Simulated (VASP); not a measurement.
# GdRh (Pm-3m) in VASP: single point with LDA+U

Aim: the single point of GdRh with LDA+U.

All numbers are computed with VASP 6.6.1; they aren't measurements. Logs are shortened: lines on timing, memory, paths and dates and some standing lists are left out, and cuts for length are marked.

## 1. The cell of the first run

The structure is cubic, space group Pm-3m (No. 221). Conventional cell: a = 3.435 Å, b = 3.435 Å, c = 3.435 Å, α = 90.00°, β = 90.00°, γ = 90.00°. Gd (site symmetry m-3m) has 8 Rh at 2.97 Å and 6 Gd at 3.44 Å within 3.9 Å. Rh (site symmetry m-3m) has 8 Gd at 2.97 Å and 6 Rh at 3.44 Å within 3.9 Å.

## 2. Single point, LDA+U, collinear spin, ferromagnetic start

File INCAR:

```
ALGO = All
EDIFF = 1E-6
ENCUT = 690
GGA = CA
GGA_COMPAT = F
ISEARCH = 1
ISIF = 2
ISMEAR = 0
ISPIN = 2
KPAR = 4
LASPH = T
LCHARG = F
LDAU = T
LDAUJ = 0 0
LDAUL = 3 -1
LDAUPRINT = 1
LDAUTYPE = 2
LDAUU = 4 0
LMAXMIX = 6
LORBIT = 11
LREAL = F
LWAVE = F
MAGMOM = 7.77 0
NBANDS = 28
NELM = 300
PREC = Accurate
SIGMA = 0.05
```

File KPOINTS:

```
k-points
0
Gamma
  8 8 8
```

File POSCAR:

```
GdRh
1.0
    3.4350017551      0.0000000000      0.0000000000
    0.0000000000      3.4350017551      0.0000000000
    0.0000000000      0.0000000000      3.4350017551
Gd Rh
1 1
Direct
    0.0000000000      0.0000000000      0.0000000000
    0.5000000000      0.5000000000      0.5000000000
```

Potentials or basis: VASP PAW PBE potentials, release 64 (Gd, Rh_pv).

Started as:

```
> cat potpaw_PBE.64/Gd/POTCAR potpaw_PBE.64/Rh_pv/POTCAR > POTCAR
> mpirun -np 4 vasp_std > vasp.out
```

OUTCAR:

```text
EDIFF = 1E-6
   ENCUT = 690
   GGA = CA
   ISIF = 2
   ISMEAR = 0
   ISPIN = 2
   LASPH = T
   LORBIT = 11
   LREAL = F
   NELM = 300
   PREC = Accurate

 ion  position               nearest neighbor table
   1  0.000  0.000  0.000-   2 2.97   2 2.97   2 2.97   2 2.97   2 2.97   2 2.97   2 2.97   2 2.97

   2  0.500  0.500  0.500-   1 2.97   1 2.97   1 2.97   1 2.97   1 2.97   1 2.97   1 2.97   1 2.97

  LATTYP: Found a simple cubic cell.
 ALAT       =     3.4350017551

  Lattice vectors:

 A1 = (   3.4350017551,   0.0000000000,   0.0000000000)
 A2 = (   0.0000000000,   3.4350017551,   0.0000000000)
 A3 = (   0.0000000000,   0.0000000000,   3.4350017551)

Analysis of symmetry for initial positions (statically):
=====================================================================
 Subroutine PRICEL returns:
 Original cell was already a primitive cell.

 Routine SETGRP: Setting up the symmetry group for a
 simple cubic supercell.

 Subroutine GETGRP returns: Found 48 space group operations
 (whereof 48 operations were pure point group operations)
 out of a pool of 48 trial point group operations.

The static configuration has the point symmetry O_h .

Analysis of symmetry for dynamics (positions and initial velocities):
=====================================================================
 Subroutine PRICEL returns:
 Original cell was already a primitive cell.

 Routine SETGRP: Setting up the symmetry group for a
 simple cubic supercell.

 Subroutine GETGRP returns: Found 48 space group operations
 (whereof 48 operations were pure point group operations)
 out of a pool of 48 trial point group operations.

The dynamic configuration has the point symmetry O_h .

Analysis of structural, dynamic, and magnetic symmetry:
=====================================================================
 Subroutine PRICEL returns:
 Original cell was already a primitive cell.

 Routine SETGRP: Setting up the symmetry group for a
 simple cubic supercell.

 Subroutine GETGRP returns: Found 48 space group operations
 (whereof 48 operations were pure point group operations)
 out of a pool of 48 trial point group operations.

The overall configuration has the point symmetry O_h .

 Subroutine INISYM returns: Found 48 space group operations
 (whereof 48 operations are pure point group operations),
 and found     1 'primitive' translations

----------------------------------------------------------------------------------------

                                     Primitive cell

  volume of cell :      40.5304

  direct lattice vectors                    reciprocal lattice vectors
     3.435001755  0.000000000  0.000000000     0.291120666  0.000000000  0.000000000
[... 114 lines left out ...]
   J (eV)           for each species LDAUJ =   0.0  0.0
   GGA     = CA    functional components
   LHFCALC =     F    Hartree Fock is set to
   AEXX    =    0.0000 exact exchange contribution
   IVDW    =     0    specifies the selected vdW correction
   LEPSILON=     F    determine dielectric tensor
   LRPA    =     F    only Hartree local field effects (RPA)
 spin polarized calculation
 Gauss-broadening in eV      SIGMA  =   0.05
  energy-cutoff  :      690.00
  volume of cell :       40.53
 maximum number of plane-waves:      1743
 NGX is ok and might be reduce to    30
   NGX = 15   NGY = 15   NGZ = 15

atom =   1  type =  1  l = 3

 onsite density matrix

spin component  1

  0.9892  0.0000 -0.0011  0.0000 -0.0000  0.0000 -0.0000
  0.0000  0.9894  0.0000  0.0000  0.0000  0.0000 -0.0000
 -0.0011  0.0000  0.9898  0.0000  0.0000  0.0000 -0.0000
  0.0000  0.0000  0.0000  0.9884  0.0000 -0.0000  0.0000
 -0.0000  0.0000  0.0000  0.0000  0.9898  0.0000  0.0011
  0.0000  0.0000  0.0000 -0.0000  0.0000  0.9906  0.0000
 -0.0000 -0.0000 -0.0000  0.0000  0.0011  0.0000  0.9892

spin component  2

  0.0058  0.0000 -0.0014  0.0000 -0.0000 -0.0000 -0.0000
  0.0000  0.0119  0.0000  0.0000 -0.0000 -0.0000 -0.0000
 -0.0014  0.0000  0.0066  0.0000 -0.0000  0.0000  0.0000
  0.0000  0.0000  0.0000  0.0047  0.0000  0.0000 -0.0000
 -0.0000 -0.0000 -0.0000  0.0000  0.0066  0.0000  0.0014
 -0.0000 -0.0000  0.0000  0.0000  0.0000  0.0077  0.0000
 -0.0000 -0.0000  0.0000 -0.0000  0.0014  0.0000  0.0058

 occupancies and eigenvectors

  o =  0.0047  v =  0.0000  0.0000  0.0000  0.0000  0.0000  0.0000  0.0000 -0.0031 -0.0000 -0.0024  1.0000 -0.0010 -0.0000  0.0013      0.0000  0.0000  0.0000  0.0000  0.0000  0.0000  0.0000  0.0000  0.0000  0.0000  0.0000  0.0000  0.0000  0.0000
  o =  0.0047  v =  0.0000  0.0000  0.0000  0.0000  0.0000  0.0000  0.0000  0.7906  0.0000  0.6124  0.0039  0.0006 -0.0000 -0.0008      0.0000  0.0000  0.0000  0.0000  0.0000  0.0000  0.0000  0.0000  0.0000  0.0000  0.0000  0.0000  0.0000  0.0000
  o =  0.0047  v =  0.0000  0.0000  0.0000  0.0000  0.0000  0.0000  0.0000  0.0008 -0.0000  0.0006 -0.0016 -0.6124  0.0000  0.7906      0.0000  0.0000  0.0000  0.0000  0.0000  0.0000  0.0000  0.0000  0.0000  0.0000  0.0000  0.0000  0.0000  0.0000
  o =  0.0077  v =  0.0000  0.0000  0.0000  0.0000  0.0000  0.0000  0.0000 -0.0012 -0.0000  0.0015 -0.0000  0.7906 -0.0027  0.6124      0.0000  0.0000  0.0000  0.0000  0.0000  0.0000  0.0000  0.0000  0.0000  0.0000  0.0000  0.0000  0.0000  0.0000
  o =  0.0077  v =  0.0000  0.0000  0.0000  0.0000  0.0000  0.0000  0.0000  0.6124 -0.0000 -0.7906  0.0000  0.0015  0.0009  0.0012      0.0000  0.0000  0.0000  0.0000  0.0000  0.0000  0.0000  0.0000  0.0000  0.0000  0.0000  0.0000  0.0000  0.0000
  o =  0.0077  v =  0.0000  0.0000  0.0000  0.0000  0.0000  0.0000  0.0000  0.0006 -0.0000 -0.0007 -0.0000 -0.0022 -1.0000 -0.0017      0.0000  0.0000  0.0000  0.0000  0.0000  0.0000  0.0000  0.0000  0.0000  0.0000  0.0000  0.0000  0.0000  0.0000
  o =  0.0119  v =  0.0000  0.0000  0.0000  0.0000  0.0000  0.0000  0.0000  0.0000  1.0000 -0.0000  0.0000  0.0000 -0.0000  0.0000      0.0000  0.0000  0.0000  0.0000  0.0000  0.0000  0.0000  0.0000  0.0000  0.0000  0.0000  0.0000  0.0000  0.0000
  o =  0.9884  v = -0.0003 -0.0000 -0.0002  0.9979 -0.0400  0.0000  0.0517  0.0000  0.0000  0.0000  0.0000  0.0000  0.0000  0.0000      0.0000  0.0000  0.0000  0.0000  0.0000  0.0000  0.0000  0.0000  0.0000  0.0000  0.0000  0.0000  0.0000  0.0000
  o =  0.9884  v =  0.7906  0.0000  0.6124  0.0004 -0.0004 -0.0000  0.0005  0.0000  0.0000  0.0000  0.0000  0.0000  0.0000  0.0000      0.0000  0.0000  0.0000  0.0000  0.0000  0.0000  0.0000  0.0000  0.0000  0.0000  0.0000  0.0000  0.0000  0.0000
  o =  0.9884  v =  0.0004 -0.0000  0.0003  0.0654  0.6111 -0.0000 -0.7889  0.0000  0.0000  0.0000  0.0000  0.0000  0.0000  0.0000      0.0000  0.0000  0.0000  0.0000  0.0000  0.0000  0.0000  0.0000  0.0000  0.0000  0.0000  0.0000  0.0000  0.0000
  o =  0.9894  v =  0.0000 -1.0000 -0.0000 -0.0000 -0.0000  0.0000  0.0000  0.0000  0.0000  0.0000  0.0000  0.0000  0.0000  0.0000      0.0000  0.0000  0.0000  0.0000  0.0000  0.0000  0.0000  0.0000  0.0000  0.0000  0.0000  0.0000  0.0000  0.0000
  o =  0.9906  v = -0.0001 -0.0000  0.0002  0.0000  0.0333 -0.9991  0.0258  0.0000  0.0000  0.0000  0.0000  0.0000  0.0000  0.0000      0.0000  0.0000  0.0000  0.0000  0.0000  0.0000  0.0000  0.0000  0.0000  0.0000  0.0000  0.0000  0.0000  0.0000
  o =  0.9906  v = -0.6124 -0.0000  0.7906 -0.0000 -0.0003  0.0002 -0.0002  0.0000  0.0000  0.0000  0.0000  0.0000  0.0000  0.0000      0.0000  0.0000  0.0000  0.0000  0.0000  0.0000  0.0000  0.0000  0.0000  0.0000  0.0000  0.0000  0.0000  0.0000
  o =  0.9906  v = -0.0002 -0.0000  0.0003 -0.0000  0.7899  0.0421  0.6118  0.0000  0.0000  0.0000  0.0000  0.0000  0.0000  0.0000      0.0000  0.0000  0.0000  0.0000  0.0000  0.0000  0.0000  0.0000  0.0000  0.0000  0.0000  0.0000  0.0000  0.0000

 number of electron      33.0000015 magnetization       7.2709488

 Free energy of the ion-electron system (eV)
  ---------------------------------------------------
  ext. energy  EPLUGINS =         0.00000000
  ---------------------------------------------------
  free energy    TOTEN  =       -21.52904946 eV

  energy without entropy =      -21.52592610  energy(sigma->0) =      -21.52748778

 E-fermi :   6.1775     XC(G=0): -12.3429

 val. band max:        6.1482965700   @ k =   0.5000   0.3750   0.2500
 cond. band min:       6.1796083339   @ k =   0.5000   0.2500   0.1250
 fundamental gap:      0.0313117640
 Fermi energy:         6.1774652171

 spin component 1

 k-point     1 :       0.0000    0.0000    0.0000
  band No.  band energies     occupation
      1     -39.4767      1.00000
      2     -39.4767      1.00000
      3     -39.4767      1.00000
      4     -38.3648      1.00000
      5     -15.6622      1.00000
      6     -15.6622      1.00000
[... 1481 lines left out ...]
     27      17.1133      0.00000
     28      17.8016      0.00000

 [... further k-points ...]

------------------------ aborting loop because EDIFF is reached ----------------------------------------

  FORCE on cell =-STRESS in cart. coord.  units (eV):
  Direction    XX          YY          ZZ          XY          YZ          ZX
  --------------------------------------------------------------------------------------
  -------------------------------------------------------------------------------------
  Total       -1.3234074     -1.3234074     -1.3234074      0.0000000     -0.0000000     -0.0000000
  in kB      -52.3146416    -52.3146416    -52.3146416      0.0000000     -0.0000000     -0.0000000
  external PRESSURE =     -52.3146416 kB  Pullay stress =       0.0000000 kB

 VOLUME and BASIS-vectors are now :
 -----------------------------------------------------------------------------
  energy-cutoff  :      690.00
  volume of cell :       40.53
      direct lattice vectors                 reciprocal lattice vectors
     3.435001755  0.000000000  0.000000000     0.291120666  0.000000000  0.000000000
     0.000000000  3.435001755  0.000000000     0.000000000  0.291120666  0.000000000
     0.000000000  0.000000000  3.435001755     0.000000000  0.000000000  0.291120666

 POSITION                                       TOTAL-FORCE (eV/Angst)
 -----------------------------------------------------------------------------------
      0.00000      0.00000      0.00000         0.000000      0.000000      0.000000
      1.71750      1.71750      1.71750         0.000000      0.000000      0.000000
 -----------------------------------------------------------------------------------
    total drift:                                0.000000      0.000000      0.000000

  FREE ENERGIE OF THE ION-ELECTRON SYSTEM (eV)
  ---------------------------------------------------
  free  energy   TOTEN  =       -21.5290494645 eV

  energy  without entropy=      -21.5259257610  energy(sigma->0) =      -21.52748761

 total charge

# of ion       s       p       d       f       tot
--------------------------------------------------
    1        2.068   5.580   0.605   6.968  15.222
    2        0.407   6.131   7.298   0.000  13.836
--------------------------------------------------
tot          2.475  11.711   7.903   6.968  29.058

 magnetization (x)

# of ion       s       p       d       f       tot
--------------------------------------------------
    1        0.008  -0.047   0.095   6.872   6.928
    2        0.009   0.021  -0.012   0.000   0.018
--------------------------------------------------
tot          0.017  -0.026   0.084   6.872   6.946
```

Wall time 39 s (4 MPI ranks of Intel Xeon 6975P-C (Granite Rapids), shared host); peak memory 0.34 GiB.

What came out:

```yaml
Free_energy: -21.5290 eV
Pressure: -5.2 GPa
Net_moment: 7.27 μB per cell
Site_moments: Gd +6.93; Rh +0.02 μB
Valence_electrons_inside_the_program's_atomic_spheres: Gd 15.22; Rh 13.84
```

Levels at points of the mesh, in eV from the Fermi level:
Spin up:
```tsv
k point	band 16	band 17	band 18	band 19	band 20	band 21	band 22	band 23	band 24	band 25
(0.00, 0.00, 0.00)	-4.01	-4.01	-1.70	-1.70	-1.70	1.92	1.92	5.95	5.95	5.95
(0.50, 0.00, 0.00)	-2.72	-2.69	-1.66	-1.66	-1.23	-0.08	0.49	2.00	2.00	4.99
(0.50, 0.50, 0.00)	-3.84	-2.70	-2.70	-0.69	0.06	2.17	2.17	2.64	5.32	5.32
(0.50, 0.50, 0.50)	-2.23	-2.23	-1.38	-1.38	-1.38	-0.65	-0.65	4.82	7.03	7.03
```
Spin down:
```tsv
k point	band 9	band 10	band 11	band 12	band 13	band 14	band 15	band 16	band 17	band 18
(0.00, 0.00, 0.00)	-3.82	-3.82	-1.62	-1.62	-1.62	2.39	2.39	2.39	2.42	2.42
(0.50, 0.00, 0.00)	-2.54	-2.20	-1.74	-1.74	-1.41	0.50	0.63	2.51	2.57	2.57
(0.50, 0.50, 0.00)	-3.60	-2.56	-2.56	-0.67	0.25	1.87	1.87	2.38	2.38	2.40
(0.50, 0.50, 0.50)	-2.06	-2.06	-0.90	-0.90	-0.90	-0.62	-0.62	1.83	2.43	2.43
```

Eigenvalues of the final occupation matrices:
| site | spin | trace | eigenvalues |
| --- | --- | --- | --- |
| site 1 f | 1 | 6.93 | 0.99 0.99 0.99 0.99 0.99 0.99 0.99 |
| site 1 f | 2 | 0.05 | 0.00 0.00 0.00 0.01 0.01 0.01 0.01 |

Caveat: the cell stands under tension; the PAW data sets were made with another functional, which shifts forces and pressure a little; spin-orbit coupling is left out, which moves the levels of the heavy elements.
